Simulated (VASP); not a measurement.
Method: r2SCAN meta-GGA, VASP's PBE PAW potentials (set 64) (plane waves; VASP).

Input for VASP

**POSCAR**
```
SnO
1
    2.6996776462    -2.6998373290     0.0000000000
    2.6996776462     2.6998373290    -0.0000000000
    0.0000000000     0.0000000000     9.8530080099
Sn O
4 4
Direct
  0.7451524232   0.2548475768   0.8668069474
  0.2548475768   0.7451524232   0.1331930526
  0.7548475768   0.2451524232   0.3668069474
  0.2451524232   0.7548475768   0.6331930526
  0.2550271206   0.2449728794   0.2500000000
  0.7449728794   0.7550271206   0.7500000000
  0.2449728794   0.2550271206   0.7500000000
  0.7550271206   0.7449728794   0.2500000000
```

INCAR:
```
ALGO  =  Normal
EDIFF  =  1E-6
EDIFFG  =  -0.02
ENCUT  =  520
IBRION  =  2
ISIF  =  3
ISMEAR  =  0
LASPH  =  .True.
LCHARG  =  .False.
LMAXMIX  =  4
LMIXTAU  =  .True.
LREAL  =  .False.
LWAVE  =  .False.
METAGGA  =  R2SCAN
NELM  =  100
NSW  =  60
PREC  =  Accurate
SIGMA  =  0.05
SYSTEM  =  SnO
```

**KPOINTS**
```
Automatic mesh
0
Gamma
5 5 2
0 0 0
```

POTCAR, in this order: Sn_d O (PBE.64 set). Program: vasp_std.

What VASP printed:

### OSZICAR
```
       N       E                     dE             d eps       ncg     rms          rms(c)
DAV:   1     0.100862862987E+04    0.10086E+04   -0.39444E+04  1864   0.261E+03
DAV:   2     0.701195992775E+02   -0.93851E+03   -0.90196E+03  1768   0.758E+02
DAV:   3    -0.139711377462E+03   -0.20983E+03   -0.20158E+03  1976   0.265E+02
DAV:   4    -0.157663811634E+03   -0.17952E+02   -0.17685E+02  2048   0.816E+01
DAV:   5    -0.158329538344E+03   -0.66573E+00   -0.66540E+00  1944   0.164E+01    0.155E+01
DAV:   6    -0.143137924371E+03    0.15192E+02   -0.24414E+01  2536   0.496E+01    0.626E+00
DAV:   7    -0.135685387875E+03    0.74525E+01   -0.52795E+00  1944   0.123E+01    0.395E+00
DAV:   8    -0.140194349828E+03   -0.45090E+01   -0.18169E+00  2216   0.124E+01    0.151E+00
DAV:   9    -0.132090539584E+03    0.81038E+01   -0.15843E+00  2032   0.111E+01    0.126E+00
DAV:  10    -0.133315364679E+03   -0.12248E+01   -0.94361E-01  1944   0.485E+00    0.543E-01
DAV:  11    -0.133409261311E+03   -0.93897E-01   -0.47906E-02  2392   0.129E+00    0.480E-01
DAV:  12    -0.133695462854E+03   -0.28620E+00   -0.11267E-01  1968   0.240E+00    0.262E-01
DAV:  13    -0.133755243671E+03   -0.59781E-01   -0.82596E-02  2016   0.213E+00    0.274E-01
DAV:  14    -0.133785193630E+03   -0.29950E-01   -0.36830E-02  1744   0.138E+00    0.247E-01
DAV:  15    -0.133785578126E+03   -0.38450E-03   -0.82623E-04  2280   0.171E-01    0.254E-01
DAV:  16    -0.133783004161E+03    0.25740E-02   -0.33780E-04  1944   0.124E-01    0.257E-01
DAV:  17    -0.133778868309E+03    0.41359E-02   -0.70692E-03  2704   0.639E-01    0.194E-01
DAV:  18    -0.133786665751E+03   -0.77974E-02   -0.23023E-02  2616   0.112E+00    0.791E-01
DAV:  19    -0.133807296449E+03   -0.20631E-01   -0.19024E-02  1744   0.945E-01    0.606E-01
DAV:  20    -0.133804734989E+03    0.25615E-02   -0.15838E-02  2560   0.899E-01    0.124E-01
DAV:  21    -0.133805494639E+03   -0.75965E-03   -0.22926E-03  1808   0.298E-01    0.143E-01
DAV:  22    -0.133805702328E+03   -0.20769E-03   -0.18824E-04  2504   0.857E-02    0.175E-01
DAV:  23    -0.133805700259E+03    0.20688E-05   -0.10236E-05  1800   0.215E-02    0.175E-01
DAV:  24    -0.133805832221E+03   -0.13196E-03   -0.26645E-05  1752   0.382E-02    0.159E-01
DAV:  25    -0.133805716477E+03    0.11574E-03   -0.82386E-04  2472   0.187E-01    0.382E-02
DAV:  26    -0.133805753446E+03   -0.36969E-04   -0.19913E-04  2072   0.685E-02    0.255E-02
DAV:  27    -0.133805766618E+03   -0.13172E-04   -0.19148E-05  1896   0.297E-02    0.237E-02
DAV:  28    -0.133805767188E+03   -0.57006E-06   -0.22145E-05  1952   0.377E-02    0.125E-02
DAV:  29    -0.133805769250E+03   -0.20619E-05   -0.78000E-06  1688   0.192E-02    0.144E-02
DAV:  30    -0.133805769177E+03    0.72965E-07   -0.10729E-06  1072   0.636E-03
   1 F= -.13380577E+03 E0= -.13380577E+03  d E =-.133806E+03
       N       E                     dE             d eps       ncg     rms          rms(c)
DAV:   1    -0.133815693939E+03   -0.99247E-02   -0.25833E-01  2296   0.596E+00    0.655E-01
DAV:   2    -0.133806595528E+03    0.90984E-02   -0.26491E-02  2280   0.149E+00    0.230E-01
DAV:   3    -0.133805635560E+03    0.95997E-03   -0.33451E-03  2240   0.852E-01    0.848E-02
DAV:   4    -0.133805541940E+03    0.93620E-04   -0.10195E-03  2160   0.482E-01    0.239E-02
DAV:   5    -0.133805810144E+03   -0.26820E-03   -0.44773E-04  1880   0.159E-01    0.194E-02
DAV:   6    -0.133805811048E+03   -0.90459E-06   -0.34073E-05  1984   0.383E-02    0.116E-02
DAV:   7    -0.133805790425E+03    0.20624E-04   -0.40431E-05  1760   0.501E-02    0.506E-03
DAV:   8    -0.133805815333E+03   -0.24908E-04   -0.22452E-05  1872   0.378E-02    0.328E-03
DAV:   9    -0.133805819024E+03   -0.36905E-05   -0.41096E-06  1296   0.147E-02    0.964E-04
DAV:  10    -0.133805819685E+03   -0.66161E-06   -0.60463E-07  1112   0.675E-03
   2 F= -.13380582E+03 E0= -.13380582E+03  d E =-.505081E-04
       N       E                     dE             d eps       ncg     rms          rms(c)
DAV:   1    -0.133808331495E+03   -0.25125E-02   -0.61811E-02  2296   0.294E+00    0.319E-01
DAV:   2    -0.133806195639E+03    0.21359E-02   -0.62221E-03  2288   0.729E-01    0.112E-01
DAV:   3    -0.133805968041E+03    0.22760E-03   -0.79973E-04  2240   0.413E-01    0.408E-02
DAV:   4    -0.133805928984E+03    0.39057E-04   -0.23940E-04  2160   0.231E-01    0.114E-02
DAV:   5    -0.133805990375E+03   -0.61391E-04   -0.10796E-04  1888   0.782E-02    0.927E-03
DAV:   6    -0.133805987952E+03    0.24228E-05   -0.77122E-06  1832   0.182E-02    0.553E-03
DAV:   7    -0.133805980319E+03    0.76333E-05   -0.82034E-06  1464   0.223E-02    0.234E-03
DAV:   8    -0.133805986258E+03   -0.59388E-05   -0.48459E-06  1296   0.185E-02    0.154E-03
DAV:   9    -0.133805987354E+03   -0.10958E-05   -0.11224E-06  1136   0.767E-03    0.600E-04
DAV:  10    -0.133805987631E+03   -0.27713E-06   -0.15849E-07   864   0.422E-03
   3 F= -.13380599E+03 E0= -.13380599E+03  d E =-.218454E-03
       N       E                     dE             d eps       ncg     rms          rms(c)
DAV:   1    -0.133806225914E+03   -0.23856E-03   -0.46846E-02  1928   0.132E+00    0.997E-02
DAV:   2    -0.133806163441E+03    0.62473E-04   -0.16237E-03  2272   0.316E-01    0.512E-02
DAV:   3    -0.133806131156E+03    0.32285E-04   -0.16816E-04  2048   0.143E-01    0.185E-02
DAV:   4    -0.133806124871E+03    0.62851E-05   -0.64707E-05  2144   0.650E-02    0.607E-03
DAV:   5    -0.133806136396E+03   -0.11525E-04   -0.26094E-05  1776   0.385E-02    0.363E-03
DAV:   6    -0.133806136189E+03    0.20666E-06   -0.49262E-06  1360   0.162E-02
   4 F= -.13380614E+03 E0= -.13380614E+03  d E =-.148558E-03
```

**OUTCAR**
```
------------------------ aborting loop because EDIFF is reached ----------------------------------------
  FORCE on cell =-STRESS in cart. coord.  units (eV):
  Direction    XX          YY          ZZ          XY          YZ          ZX
  --------------------------------------------------------------------------------------
  Total       -0.0022663     -0.0025299      0.0066559      0.0000000     -0.0000000      0.0000000
  in kB       -0.0253391     -0.0282868      0.0744192      0.0000000     -0.0000000      0.0000000
  external PRESSURE =       0.0069311 kB  Pullay stress =       0.0000000 kB
  volume of cell :      143.29
      direct lattice vectors                 reciprocal lattice vectors
     2.696624397 -2.696759242  0.000000000     0.185416998 -0.185407727  0.000000000
     2.696624397  2.696759242  0.000000000     0.185416998  0.185407727 -0.000000000
     0.000000000  0.000000000  9.852278906     0.000000000  0.000000000  0.101499360
 POSITION                                       TOTAL-FORCE (eV/Angst)
 -----------------------------------------------------------------------------------
      2.69662     -1.32305      8.54073         0.000000     -0.011552      0.006072
      2.69662      1.32305      1.31155         0.000000      0.011552     -0.006072
      2.69662     -1.37371      3.61459         0.000000      0.011552      0.006072
      2.69662      1.37371      6.23769         0.000000     -0.011552     -0.006072
      1.34831     -0.02584      2.46307         0.000000      0.017175     -0.000000
      4.04494      0.02584      7.38921         0.000000     -0.017175      0.000000
      1.34831      0.02584      7.38921         0.000000     -0.017175      0.000000
      4.04494     -0.02584      2.46307         0.000000      0.017175      0.000000
 -----------------------------------------------------------------------------------
    total drift:                                0.000000      0.000000      0.000000
  FREE ENERGIE OF THE ION-ELECTRON SYSTEM (eV)
  ---------------------------------------------------
  free  energy   TOTEN  =      -133.8061361890 eV

  energy  without entropy=     -133.8061361890  energy(sigma->0) =     -133.80613619

 reached required accuracy - stopping structural energy minimisation
```
(Selected blocks of OUTCAR.)

### CONTCAR
```
SnO
   1.00000000000000
     2.6966243970767847   -2.6967592420473863    0.0000000000000000
     2.6966243970767847    2.6967592420473863    0.0000000000000000
     0.0000000000000000    0.0000000000000000    9.8522789059170837
  Sn              O
     4     4
Direct
     0.7453039597794319    0.2546960402205680    0.8668784633822233
     0.2546960402205680    0.7453039597794319    0.1331215366177767
     0.7546960402205681    0.2453039597794320    0.3668784633822234
     0.2453039597794320    0.7546960402205681    0.6331215366177767
     0.2547904111023441    0.2452095888976559    0.2500000000000000
     0.7452095888976559    0.7547904111023441    0.7500000000000000
     0.2452095888976559    0.2547904111023441    0.7500000000000000
     0.7547904111023441    0.7452095888976559    0.2500000000000000
```

File OUTCAR:
```
 val. band max:        6.8778139997   @ k =   0.0000   0.0000   0.0000

 cond. band min:       7.6206447797   @ k =  -0.4000   0.4000   0.0000


 Fermi energy:         7.1048658538

 k-point     1 :       0.0000    0.0000    0.0000
  band No.  band energies     occupation
      1     -16.0240      2.00000
      2     -16.0105      2.00000
      3     -15.4944      2.00000
      4     -15.4803      2.00000
      5     -15.4646      2.00000
      6     -15.4645      2.00000
      7     -15.4337      2.00000
      8     -15.4336      2.00000
      9     -15.4204      2.00000
     10     -15.4063      2.00000
     11     -15.3997      2.00000
     12     -15.3963      2.00000
     13     -15.3825      2.00000
     14     -15.3769      2.00000
     15     -15.3767      2.00000
     16     -15.3745      2.00000
     17     -15.3742      2.00000
     18     -15.3683      2.00000
     19     -15.3411      2.00000
     20     -15.3409      2.00000
     21     -14.5884      2.00000
     22     -14.5555      2.00000
     23     -11.9190      2.00000
     24     -11.9182      2.00000
     25      -2.5352      2.00000
     26      -1.0920      2.00000
     27       0.0343      2.00000
     28       0.2465      2.00000
     29       0.2466      2.00000
     30       0.3423      2.00000
     31       0.3424      2.00000
     32       2.9988      2.00000
     33       3.0530      2.00000
     34       3.3434      2.00000
     35       3.3442      2.00000
     36       3.3580      2.00000
     37       3.3586      2.00000
     38       3.6596      2.00000
     39       4.3890      2.00000
     40       6.8778      2.00000
     41       8.8698      0.00000
     42       9.2262      0.00000
     43      10.1424      0.00000
     44      10.1428      0.00000
     45      10.7507      0.00000
     46      11.3145      0.00000
     47      11.8594      0.00000
     48      11.8601      0.00000

 k-point     2 :       0.2000   -0.0000    0.0000
  band No.  band energies     occupation
...
```

Unless said otherwise, spin-orbit coupling is left out, though it shifts the bands of the heavy elements here.

The structure comes from a computed database's SnO entry (Cmce); how it stands against other phases isn't given here. This run relaxes it. Symmetry was kept, so distortions that lower it aren't found. The band edges printed are only the extremes on the 5×5×2 mesh. It has no points on the in-plane zone boundary, and the lowest conduction state falls on the mesh point next to that boundary, so the gap read from them is an upper bound and likely too wide. The start is the result of an earlier pass.
